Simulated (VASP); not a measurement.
Here is the system:

```
CELL_PARAMETERS angstrom
      7.89216     0.00000     0.00000
      0.00000     7.89216     0.00000
      0.00000     0.00000    11.83823
ATOMIC_POSITIONS crystal
  Sr 0.01160 0.00760 0.00151
  Sr 0.01167 0.99753 0.32817
  Sr 0.00757 0.99777 0.65499
  Sr 0.01092 0.50663 0.99671
  Sr 0.01416 0.49887 0.32517
  Sr 0.00805 0.49681 0.66088
  Sr 0.51212 0.00580 0.99646
  Sr 0.51281 0.99567 0.32451
  Sr 0.51349 0.99911 0.65999
  Sr 0.51336 0.50898 0.99454
  Sr 0.51468 0.49558 0.66213
  Ti 0.26659 0.26199 0.15939
  Ti 0.26568 0.24678 0.48782
  Ti 0.26288 0.25264 0.82526
  Ti 0.26522 0.75513 0.15731
  Ti 0.26467 0.73881 0.48699
  Ti 0.26386 0.75443 0.82324
  Ti 0.75850 0.26624 0.15837
  Ti 0.75712 0.24708 0.48673
  Ti 0.76511 0.25065 0.82629
  Ti 0.76123 0.75929 0.15546
  Ti 0.75481 0.73722 0.48598
  Ti 0.76545 0.75352 0.82443
  O  0.23302 0.99115 0.17193
  O  0.99134 0.23368 0.17117
  O  0.24431 0.24661 0.00552
  O  0.23505 0.00820 0.50768
  O  0.99177 0.25968 0.50854
  O  0.24038 0.24300 0.33525
  O  0.23259 0.99853 0.84183
  O  0.99719 0.25116 0.84635
  O  0.24245 0.24934 0.67192
  O  0.22702 0.49464 0.16924
  O  0.99300 0.73803 0.17038
  O  0.24173 0.74880 0.00140
  O  0.23420 0.50402 0.50987
  O  0.99097 0.76262 0.50737
  O  0.23688 0.75336 0.33413
  O  0.23305 0.49910 0.84114
  O  0.99532 0.74511 0.83846
  O  0.24366 0.75092 0.66866
  O  0.73888 0.99205 0.16733
  O  0.49595 0.22515 0.16846
  O  0.74483 0.24581 0.00211
  O  0.74449 0.00839 0.51317
  O  0.49597 0.25216 0.51566
  O  0.75096 0.23868 0.33331
  O  0.72759 0.99885 0.83783
  O  0.49520 0.25120 0.84336
  O  0.75031 0.24901 0.67285
  O  0.74425 0.49657 0.16286
  O  0.49594 0.74429 0.16602
  O  0.74668 0.75184 0.00054
  O  0.74629 0.50493 0.51730
  O  0.49547 0.77290 0.50727
  O  0.75076 0.75862 0.33354
  O  0.72987 0.49911 0.83790
  O  0.49405 0.74499 0.83983
  O  0.74227 0.75179 0.67246
```
Cell charge -2.

Computed with PBE GGA, VASP's PBE PAW potentials (set 64) (plane waves; VASP 6.6.1). Numerical set-up: PREC = Normal, LREAL = Auto, ISYM = 0, NELECT = 376.0, EDIFF = 1E-5, 400 eV cut-off, 1×1×1 Γ-centred mesh, Gaussian smearing of 0.050 eV, potentials Sr_sv Ti O.

The cell is charged, with a uniform compensating background. The supercell is sampled at Γ alone, which is coarse: total energies, pressure and levels can be off, energies of defects by several tenths of an eV.

The ions are relaxed. Predict the relaxed structure.

```
CELL_PARAMETERS angstrom
      7.89216     0.00000     0.00000
      0.00000     7.89216     0.00000
      0.00000     0.00000    11.83823
ATOMIC_POSITIONS crystal
  Sr 0.00657 0.02339 0.00107
  Sr 0.00334 0.00080 0.33085
  Sr 0.00346 0.00853 0.65549
  Sr 0.02025 0.50553 0.99874
  Sr 0.01749 0.49329 0.32653
  Sr 0.00699 0.50055 0.65830
  Sr 0.51994 0.00818 0.99755
  Sr 0.51745 0.98695 0.32727
  Sr 0.50853 0.00198 0.65788
  Sr 0.50654 0.52077 0.99943
  Sr 0.50592 0.50787 0.65765
  Ti 0.27415 0.26031 0.16115
  Ti 0.26755 0.24806 0.48714
  Ti 0.26499 0.25918 0.82530
  Ti 0.26145 0.76497 0.15771
  Ti 0.26511 0.73973 0.48668
  Ti 0.25733 0.76629 0.82489
  Ti 0.75118 0.27576 0.16147
  Ti 0.75736 0.24682 0.48666
  Ti 0.75828 0.26610 0.82681
  Ti 0.76850 0.75250 0.15769
  Ti 0.75979 0.73880 0.48790
  Ti 0.76675 0.75878 0.82575
  O  0.20319 0.99372 0.17189
  O  0.98937 0.26874 0.16435
  O  0.25921 0.23378 0.00415
  O  0.24544 0.00678 0.50880
  O  0.99295 0.24903 0.50548
  O  0.23935 0.24046 0.33320
  O  0.19768 0.99489 0.83102
  O  0.99234 0.27288 0.84927
  O  0.23557 0.25957 0.67106
  O  0.25987 0.49428 0.16212
  O  0.99537 0.70250 0.17549
  O  0.22923 0.75640 0.00187
  O  0.22309 0.50281 0.50245
  O  0.99336 0.76988 0.51129
  O  0.23883 0.75832 0.33431
  O  0.27277 0.49285 0.84774
  O  0.99432 0.69719 0.82921
  O  0.25481 0.73902 0.67007
  O  0.77043 0.98820 0.16561
  O  0.49811 0.19623 0.17300
  O  0.72848 0.25960 0.00405
  O  0.73141 0.00591 0.50671
  O  0.49633 0.26147 0.51826
  O  0.75388 0.23490 0.33329
  O  0.77198 0.99274 0.84915
  O  0.49309 0.19906 0.82948
  O  0.75755 0.23937 0.67343
  O  0.70594 0.49995 0.17841
  O  0.49380 0.77670 0.16040
  O  0.75851 0.72977 0.00144
  O  0.75373 0.50248 0.51598
  O  0.49635 0.75901 0.50681
  O  0.75624 0.75945 0.33562
  O  0.69703 0.49497 0.83071
  O  0.49084 0.77217 0.84685
  O  0.73584 0.75819 0.67206
```
Cell charge -2.

How much energy does the relaxation gain?

The energy (σ→0) changes by -8.1 meV/atom, in 94 ionic steps.

The cell is a supercell with a defect, built from SrTiO3 (cubic perovskite, the ideal cubic form; the compound is cubic at room temperature and distorts at low temperature): vac_Sr, charge -2. The run is not spin-polarised, so no state with unpaired spins was tried. The start is already displaced from the ideal sites, and much of the motion is oxygen octahedra turning about c, an instability of the cubic host itself. The energy gained is therefore not that of the vacancy's surroundings alone. With three units along c, the cell can't hold the host's low-temperature pattern, in which the turns alternate along c, so the relaxed structure depends on the cell's size.
